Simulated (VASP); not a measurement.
Given:

```xyz
5
Lattice="5.2244 0.0000 0.0000 0.0000 5.2244 0.0000 0.0000 0.0000 5.2244" Properties=species:S:1:pos:R:3 pbc="T T T"
K      0.0000     2.6122     2.6122
K      2.6122     0.0000     2.6122
K      2.6122     2.6122     0.0000
Au     0.0000     0.0000     0.0000
O      2.6122     2.6122     2.6122
```

Calculation: r2SCAN meta-GGA with spin-orbit coupling, VASP's PBE PAW potentials (set 64) (plane waves; VASP 6.6.1). Settings: 520 eV cut-off, 4×4×4 Γ-centred mesh, Gaussian smearing of 0.050 eV, potentials K_sv Au O.

Task: Predict the energy per atom (σ→0), band gap (over mesh and band path) with the smallest direct gap where there is one.

Result: 
```json
{
  "band gap (over mesh and band path)": "0.66 eV",
  "smallest direct gap (over mesh and band path)": "0.72 eV",
  "energy per atom (σ→0)": "-15.790 eV/atom"
}
```

Total energies compare only between runs with the same potentials, cut-off and functional.

The structure comes from a computed database's K3AuO entry (Pm-3m); how it stands against other phases isn't given here. The cell was not relaxed at this level.
